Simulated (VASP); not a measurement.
OSZICAR of a VASP run on CeO2:

File OSZICAR:
```
...
DAV:  20    -0.130115981552E+03   -0.15369E-04   -0.49275E-06   688   0.164E-02    0.653E-03
DAV:  21    -0.130115989519E+03   -0.79668E-05   -0.69261E-06   672   0.133E-02
   2 F= -.13011599E+03 E0= -.13011599E+03  d E =0.311913E+00
       N       E                     dE             d eps       ncg     rms          rms(c)
DAV:   1    -0.130119545715E+03   -0.35642E-02   -0.17504E+00  1104   0.535E+00    0.214E-01
DAV:   2    -0.130123916528E+03   -0.43708E-02   -0.55829E-02  1624   0.159E+00    0.597E-01
DAV:   3    -0.130124096159E+03   -0.17963E-03   -0.43367E-03  1728   0.315E-01    0.538E-01
DAV:   4    -0.130124196046E+03   -0.99887E-04   -0.17859E-03  1800   0.181E-01    0.552E-01
DAV:   5    -0.130124126428E+03    0.69618E-04   -0.37863E-04  1744   0.957E-02    0.529E-01
DAV:   6    -0.130123997738E+03    0.12869E-03   -0.49397E-03  1488   0.332E-01    0.353E-01
DAV:   7    -0.130123749040E+03    0.24870E-03   -0.13184E-03  1616   0.196E-01    0.264E-01
DAV:   8    -0.130123637820E+03    0.11122E-03   -0.10014E-03  1640   0.154E-01    0.205E-01
DAV:   9    -0.130123603275E+03    0.34545E-04   -0.49546E-04  1592   0.129E-01    0.164E-01
DAV:  10    -0.130123494500E+03    0.10878E-03   -0.11314E-04  1416   0.628E-02    0.135E-01
DAV:  11    -0.130123369919E+03    0.12458E-03   -0.29089E-04  1552   0.882E-02    0.833E-02
DAV:  12    -0.130123348652E+03    0.21267E-04   -0.15942E-04  1448   0.541E-02    0.566E-02
DAV:  13    -0.130123348532E+03    0.12035E-06   -0.65206E-06   832   0.169E-02
   3 F= -.13012335E+03 E0= -.13012335E+03  d E =0.304554E+00
       N       E                     dE             d eps       ncg     rms          rms(c)
DAV:   1    -0.130124435509E+03   -0.10869E-02   -0.32177E-01  1088   0.230E+00    0.107E-01
DAV:   2    -0.130125165531E+03   -0.73002E-03   -0.10891E-02  1624   0.720E-01    0.261E-01
DAV:   3    -0.130125235085E+03   -0.69553E-04   -0.12743E-03  1680   0.169E-01    0.229E-01
DAV:   4    -0.130125309939E+03   -0.74855E-04   -0.14357E-03  1664   0.148E-01    0.256E-01
DAV:   5    -0.130125305239E+03    0.47007E-05   -0.22284E-04  1624   0.774E-02    0.238E-01
DAV:   6    -0.130125519508E+03   -0.21427E-03   -0.17364E-03  1488   0.191E-01    0.198E-01
DAV:   7    -0.130125449162E+03    0.70346E-04   -0.29567E-04  1480   0.925E-02    0.182E-01
DAV:   8    -0.130125255943E+03    0.19322E-03   -0.40548E-04  1360   0.910E-02    0.130E-01
DAV:   9    -0.130125176664E+03    0.79279E-04   -0.40072E-04  1512   0.834E-02    0.831E-02
DAV:  10    -0.130125175384E+03    0.12794E-05   -0.21175E-05   960   0.262E-02
   4 F= -.13012518E+03 E0= -.13012518E+03  d E =0.302728E+00
       N       E                     dE             d eps       ncg     rms          rms(c)
DAV:   1    -0.130124805509E+03    0.37115E-03   -0.71028E-01  1040   0.341E+00    0.163E-01
DAV:   2    -0.130126382420E+03   -0.15769E-02   -0.24933E-02  1616   0.107E+00    0.364E-01
DAV:   3    -0.130126501722E+03   -0.11930E-03   -0.31747E-03  1680   0.269E-01    0.304E-01
DAV:   4    -0.130126609455E+03   -0.10773E-03   -0.30260E-03  1752   0.215E-01    0.350E-01
DAV:   5    -0.130126595204E+03    0.14251E-04   -0.37222E-04  1696   0.101E-01    0.323E-01
DAV:   6    -0.130126704725E+03   -0.10952E-03   -0.22230E-03  1448   0.215E-01    0.225E-01
DAV:   7    -0.130126497481E+03    0.20724E-03   -0.39109E-04  1520   0.121E-01    0.186E-01
DAV:   8    -0.130126285236E+03    0.21224E-03   -0.10107E-03  1448   0.127E-01    0.111E-01
DAV:   9    -0.130126247749E+03    0.37487E-04   -0.42610E-04  1512   0.927E-02    0.629E-02
DAV:  10    -0.130126228651E+03    0.19097E-04   -0.59342E-05  1192   0.408E-02    0.455E-02
DAV:  11    -0.130126220098E+03    0.85535E-05   -0.56958E-05  1184   0.357E-02
   5 F= -.13012622E+03 E0= -.13012622E+03  d E =0.301683E+00
       N       E                     dE             d eps       ncg     rms          rms(c)
DAV:   1    -0.130124776717E+03    0.14519E-02   -0.19164E+00  1016   0.572E+00    0.271E-01
DAV:   2    -0.130131821861E+03   -0.70451E-02   -0.83866E-02  1696   0.179E+00    0.345E-01
DAV:   3    -0.130132161691E+03   -0.33983E-03   -0.89680E-03  1816   0.469E-01    0.264E-01
DAV:   4    -0.130132050706E+03    0.11098E-03   -0.39760E-03  1832   0.293E-01    0.273E-01
DAV:   5    -0.130131942660E+03    0.10805E-03   -0.10298E-03  1792   0.228E-01    0.183E-01
DAV:   6    -0.130132056823E+03   -0.11416E-03   -0.22547E-03  1560   0.200E-01    0.137E-01
DAV:   7    -0.130131892730E+03    0.16409E-03   -0.15639E-03  1672   0.167E-01    0.984E-02
DAV:   8    -0.130131824570E+03    0.68160E-04   -0.13508E-03  1488   0.157E-01    0.467E-02
DAV:   9    -0.130131832311E+03   -0.77407E-05   -0.32793E-04  1472   0.811E-02    0.326E-02
DAV:  10    -0.130131824241E+03    0.80694E-05   -0.13500E-04  1280   0.505E-02    0.144E-02
DAV:  11    -0.130131824635E+03   -0.39412E-06   -0.26223E-05   976   0.330E-02
   6 F= -.13013182E+03 E0= -.13013182E+03  d E =-.560454E-02
       N       E                     dE             d eps       ncg     rms          rms(c)
DAV:   1    -0.130129989511E+03    0.18347E-02   -0.88861E-01  1008   0.389E+00    0.183E-01
DAV:   2    -0.130133224802E+03   -0.32353E-02   -0.38358E-02  1688   0.121E+00    0.220E-01
DAV:   3    -0.130133404297E+03   -0.17949E-03   -0.42626E-03  1816   0.317E-01    0.183E-01
DAV:   4    -0.130133334954E+03    0.69343E-04   -0.14460E-03  1832   0.177E-01    0.171E-01
DAV:   5    -0.130133290216E+03    0.44738E-04   -0.43011E-04  1784   0.143E-01    0.123E-01
DAV:   6    -0.130133377590E+03   -0.87373E-04   -0.14421E-03  1504   0.153E-01    0.112E-01
DAV:   7    -0.130133291343E+03    0.86246E-04   -0.81747E-04  1592   0.126E-01    0.730E-02
DAV:   8    -0.130133238023E+03    0.53320E-04   -0.54935E-04  1408   0.955E-02    0.285E-02
DAV:   9    -0.130133241764E+03   -0.37410E-05   -0.13803E-04  1432   0.515E-02    0.181E-02
DAV:  10    -0.130133240500E+03    0.12646E-05   -0.34229E-05  1032   0.292E-02
   7 F= -.13013324E+03 E0= -.13013324E+03  d E =-.702040E-02
       N       E                     dE             d eps       ncg     rms          rms(c)
DAV:   1    -0.130133147372E+03    0.94393E-04   -0.38661E-02  1072   0.813E-01    0.400E-02
DAV:   2    -0.130133288301E+03   -0.14093E-03   -0.16861E-03  1672   0.258E-01    0.425E-02
DAV:   3    -0.130133297325E+03   -0.90242E-05   -0.21066E-04  1792   0.693E-02    0.359E-02
DAV:   4    -0.130133293289E+03    0.40355E-05   -0.67137E-05  1312   0.398E-02
   8 F= -.13013329E+03 E0= -.13013329E+03  d E =-.707319E-02
       N       E                     dE             d eps       ncg     rms          rms(c)
DAV:   1    -0.130131067487E+03    0.22298E-02   -0.15392E+00  1040   0.497E+00    0.205E-01
DAV:   2    -0.130135062767E+03   -0.39953E-02   -0.48727E-02  1592   0.146E+00    0.490E-01
DAV:   3    -0.130135383860E+03   -0.32109E-03   -0.40183E-03  1792   0.276E-01    0.472E-01
DAV:   4    -0.130135439459E+03   -0.55599E-04   -0.52798E-04  1904   0.106E-01    0.486E-01
DAV:   5    -0.130135419498E+03    0.19961E-04   -0.13500E-04  1696   0.755E-02    0.474E-01
DAV:   6    -0.130135535530E+03   -0.11603E-03   -0.11944E-03  1568   0.153E-01    0.454E-01
DAV:   7    -0.130139591463E+03   -0.40559E-02   -0.21624E-02  1368   0.659E-01    0.636E-01
DAV:   8    -0.130144458949E+03   -0.48675E-02   -0.21738E-02  1584   0.630E-01    0.880E-01
DAV:   9    -0.130142347134E+03    0.21118E-02   -0.24849E-03  1568   0.279E-01    0.820E-01
DAV:  10    -0.130139424758E+03    0.29224E-02   -0.38128E-03  1616   0.263E-01    0.659E-01
DAV:  11    -0.130138724353E+03    0.70040E-03   -0.16765E-03  1528   0.170E-01    0.583E-01
DAV:  12    -0.130138289045E+03    0.43531E-03   -0.26770E-04  1608   0.834E-02    0.548E-01
DAV:  13    -0.130137588918E+03    0.70013E-03   -0.45119E-04  1440   0.865E-02    0.492E-01
DAV:  14    -0.130135892988E+03    0.16959E-02   -0.21818E-03  1456   0.229E-01    0.348E-01
DAV:  15    -0.130135270164E+03    0.62282E-03   -0.27358E-03  1544   0.198E-01    0.207E-01
DAV:  16    -0.130135122267E+03    0.14790E-03   -0.30308E-04  1544   0.831E-02    0.172E-01
DAV:  17    -0.130135182051E+03   -0.59784E-04   -0.46426E-05  1096   0.382E-02    0.176E-01
DAV:  18    -0.130135094184E+03    0.87867E-04   -0.11292E-05   880   0.364E-02    0.164E-01
DAV:  19    -0.130135019387E+03    0.74798E-04   -0.10484E-04  1208   0.382E-02    0.140E-01
DAV:  20    -0.130135015119E+03    0.42673E-05   -0.12709E-05   840   0.248E-02
   9 F= -.13013502E+03 E0= -.13013502E+03  d E =-.172183E-02
       N       E                     dE             d eps       ncg     rms          rms(c)
DAV:   1    -0.130134931489E+03    0.87898E-04   -0.64468E-04  1224   0.106E-01    0.122E-01
DAV:   2    -0.130134965376E+03   -0.33887E-04   -0.50443E-03  1456   0.277E-01    0.148E-01
DAV:   3    -0.130134807434E+03    0.15794E-03   -0.22628E-03  1520   0.213E-01    0.480E-02
DAV:   4    -0.130134818803E+03   -0.11369E-04   -0.56865E-04  1464   0.970E-02    0.555E-02
DAV:   5    -0.130134805637E+03    0.13166E-04   -0.18714E-04  1240   0.623E-02    0.214E-02
DAV:   6    -0.130134808067E+03   -0.24299E-05   -0.74277E-05  1176   0.425E-02
  10 F= -.13013481E+03 E0= -.13013481E+03  d E =-.151478E-02
       N       E                     dE             d eps       ncg     rms          rms(c)
DAV:   1    -0.130134831487E+03   -0.25850E-04   -0.89079E-02  1056   0.118E+00    0.688E-02
DAV:   2    -0.130135056441E+03   -0.22495E-03   -0.24601E-03  1512   0.285E-01    0.971E-02
DAV:   3    -0.130135054729E+03    0.17121E-05   -0.10364E-04  1320   0.564E-02    0.775E-02
DAV:   4    -0.130135045162E+03    0.95668E-05   -0.78964E-05  1208   0.493E-02
  11 F= -.13013505E+03 E0= -.13013505E+03  d E =-.237095E-03
```

**Question.** Which electronic solver shows in the log?

**Answer.** It is blocked Davidson (ALGO = Normal, or the opening steps of other solvers). The INCAR had ALGO = Normal.

**Question.** How was spin treated?

**Answer.** Without spin polarisation: there is no mag entry.

**Question.** Can the final energy be trusted as converged?

**Answer.** Yes, as far as the thresholds go: the last ionic step met those for energy and forces. The first ionic step, cut from the log above, ran out of its 100 electronic steps unconverged, so its energy and the d E values of about +0.3 eV counted from it should not be used. It stopped with EDIFF = 1E-5, NELM = 100, NSW = 50 and EDIFFG = -0.03 after 11 ionic steps (PBE GGA, plane waves, VASP's PBE PAW potentials (set 64)).

The cell is a thin slab with vacuum, built from CeO2 (fluorite): (111) face. The run is not spin-polarised, so no magnetic state was tried.
